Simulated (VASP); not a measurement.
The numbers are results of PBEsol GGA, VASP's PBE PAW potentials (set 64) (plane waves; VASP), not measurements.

Input for VASP

### INCAR
```
ALGO = Normal
ISIF = 2   # forces and stress, cell fixed
NELM = 100   # most electronic steps
LCHARG = F
LREAL = F   # projection in real space or not
SYSTEM = K2S
GGA = PS   # PBEsol
LWAVE = F
SIGMA = 0.05   # width (eV)
ISMEAR = 0   # Gaussian
ENCUT = 520
EDIFF = 1E-7
LASPH = T   # aspherical one-centre terms
PREC = Accurate
```

### KPOINTS
```
K-points
0
G
5 5 5
0 0 0
```

File POSCAR:
```
K2S
1
    0.0000000000     3.6772965684     3.6772965684
    3.6772965684     0.0000000000     3.6772965684
    3.6772965684     3.6772965684     0.0000000000
K S
2 1
Direct
  0.2500000000   0.2500000000   0.2500000000
  0.7500000000   0.7500000000   0.7500000000
  1.0000000000   0.0000000000   1.0000000000
```

POTCAR, in this order: K_sv S (PBE.64 set). Program: vasp_std.

Output of the run:

OSZICAR:
```
       N       E                     dE             d eps       ncg     rms          rms(c)
DAV:   1     0.154999567956E+03    0.15500E+03   -0.10953E+04   320   0.129E+03
DAV:   2     0.273851545575E+00   -0.15473E+03   -0.15164E+03   360   0.337E+02
DAV:   3    -0.109522816039E+02   -0.11226E+02   -0.11203E+02   616   0.728E+01
DAV:   4    -0.111867960766E+02   -0.23451E+00   -0.23448E+00   448   0.101E+01
DAV:   5    -0.111985153084E+02   -0.11719E-01   -0.11719E-01   544   0.135E+00    0.524E+00
DAV:   6    -0.993589477468E+01    0.12626E+01   -0.38844E+00   344   0.876E+00    0.471E+00
DAV:   7    -0.985772678014E+01    0.78168E-01   -0.99630E-01   408   0.383E+00    0.358E+00
DAV:   8    -0.987315227616E+01   -0.15425E-01   -0.27910E-01   368   0.241E+00    0.855E-01
DAV:   9    -0.985974550890E+01    0.13407E-01   -0.89195E-02   392   0.102E+00    0.485E-01
DAV:  10    -0.986339642563E+01   -0.36509E-02   -0.66362E-03   336   0.413E-01    0.109E-01
DAV:  11    -0.986344121419E+01   -0.44789E-04   -0.13970E-03   488   0.134E-01    0.919E-02
DAV:  12    -0.986365671286E+01   -0.21550E-03   -0.66951E-04   344   0.104E-01    0.532E-02
DAV:  13    -0.986365282463E+01    0.38882E-05   -0.20211E-05   496   0.194E-02    0.128E-02
DAV:  14    -0.986365149955E+01    0.13251E-05   -0.91977E-06   424   0.103E-02    0.861E-03
DAV:  15    -0.986365153678E+01   -0.37229E-07   -0.37259E-07   352   0.368E-03
   1 F= -.98636515E+01 E0= -.98636515E+01  d E =-.689665E-15
```

File OUTCAR:
```
------------------------ aborting loop because EDIFF is reached ----------------------------------------
  FORCE on cell =-STRESS in cart. coord.  units (eV):
  Direction    XX          YY          ZZ          XY          YZ          ZX
  --------------------------------------------------------------------------------------
  Total       -0.0554087     -0.0554087     -0.0554087      0.0000000     -0.0000000     -0.0000000
  in kB       -0.8926323     -0.8926323     -0.8926323      0.0000000     -0.0000000     -0.0000000
  external PRESSURE =      -0.8926323 kB  Pullay stress =       0.0000000 kB
  volume of cell :       99.45
      direct lattice vectors                 reciprocal lattice vectors
     0.000000000  3.677296568  3.677296568    -0.135969452  0.135969452  0.135969452
     3.677296568  0.000000000  3.677296568     0.135969452 -0.135969452  0.135969452
     3.677296568  3.677296568  0.000000000     0.135969452  0.135969452 -0.135969452
  FREE ENERGIE OF THE ION-ELECTRON SYSTEM (eV)
  ---------------------------------------------------
  free  energy   TOTEN  =        -9.8636515368 eV

  energy  without entropy=       -9.8636515368  energy(sigma->0) =       -9.86365154
```
(Selected blocks of OUTCAR.)

The compound is K2S in the antifluorite structure. It was relaxed first.
